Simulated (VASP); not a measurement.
```
ZnF2
1.0
    4.51186     0.00000     0.00000
    0.00000     4.51186     0.00000
    0.00000     0.00000     3.05890
Zn F
2 4
Direct
  0.00000   0.00000   0.00000
  0.50000   0.50000   0.50000
  0.30229   0.30229   0.00000
  0.80229   0.19771   0.50000
  0.19771   0.80229   0.50000
  0.69771   0.69771   0.00000
```

The numbers are results of LDA (Ceperley-Alder, Perdew-Zunger), VASP's LDA PAW potentials (set 64) (plane waves; VASP), not measurements. Settings: 620 eV cut-off, 5×5×7 Γ-centred mesh, Gaussian smearing of 0.050 eV, potentials Zn F.

Energy and stress use the plane-wave basis of the starting cell.

Task: The ions, cell shape and volume at an external pressure of 20.0 GPa are relaxed. Give the cell that the relaxation ends in.

Result: 
```
ZnF2
1.0
    4.41696     0.00000     0.00000
    0.00000     4.41696     0.00000
    0.00000     0.00000     3.03586
Zn F
2 4
Direct
  0.00000   0.00000   0.00000
  0.50000   0.50000   0.50000
  0.30273   0.30273   0.00000
  0.80273   0.19727   0.50000
  0.19727   0.80273   0.50000
  0.69727   0.69727   0.00000
```
Space group P4_2/mnm (136), at a tolerance of 0.03 Å.

Task: How do energy and volume change from the first to the last step?

Result: The energy (σ→0) changes by +46.4 meV/atom and the volume by -4.9 %, in 11 ionic steps.

```json
[
 {"step": "1", "E(σ→0) (eV)": "-26.9069", "max force (eV/Å)": "0.020", "pressure (GPa)": "10.02", "volume (Å³)": "62.27"},
 {"step": "2", "E(σ→0) (eV)": "-26.2120", "max force (eV/Å)": "0.112", "pressure (GPa)": "31.19", "volume (Å³)": "56.63"},
 {"step": "3", "E(σ→0) (eV)": "-26.6318", "max force (eV/Å)": "0.043", "pressure (GPa)": "19.96", "volume (Å³)": "59.28"},
 {"step": "4", "E(σ→0) (eV)": "-26.6244", "max force (eV/Å)": "0.044", "pressure (GPa)": "20.08", "volume (Å³)": "59.22"},
 {"step": "5", "E(σ→0) (eV)": "-26.6216", "max force (eV/Å)": "0.013", "pressure (GPa)": "20.16", "volume (Å³)": "59.18"},
 {"step": "6", "E(σ→0) (eV)": "-26.6191", "max force (eV/Å)": "0.049", "pressure (GPa)": "20.18", "volume (Å³)": "59.16"},
 {"step": "7", "E(σ→0) (eV)": "-26.6303", "max force (eV/Å)": "0.034", "pressure (GPa)": "19.78", "volume (Å³)": "59.25"},
 {"step": "8", "E(σ→0) (eV)": "-26.6363", "max force (eV/Å)": "0.025", "pressure (GPa)": "19.66", "volume (Å³)": "59.30"},
 {"step": "9", "E(σ→0) (eV)": "-26.6479", "max force (eV/Å)": "0.008", "pressure (GPa)": "19.20", "volume (Å³)": "59.39"},
 {"step": "10", "E(σ→0) (eV)": "-26.6390", "max force (eV/Å)": "0.021", "pressure (GPa)": "19.57", "volume (Å³)": "59.32"},
 {"step": "11", "E(σ→0) (eV)": "-26.6283", "max force (eV/Å)": "0.002", "pressure (GPa)": "19.88", "volume (Å³)": "59.23"}
]
```

The compound is ZnF2 in the rutile structure. This run relaxes it under an external pressure of 20 GPa. Symmetry was kept, so distortions that lower it aren't found.
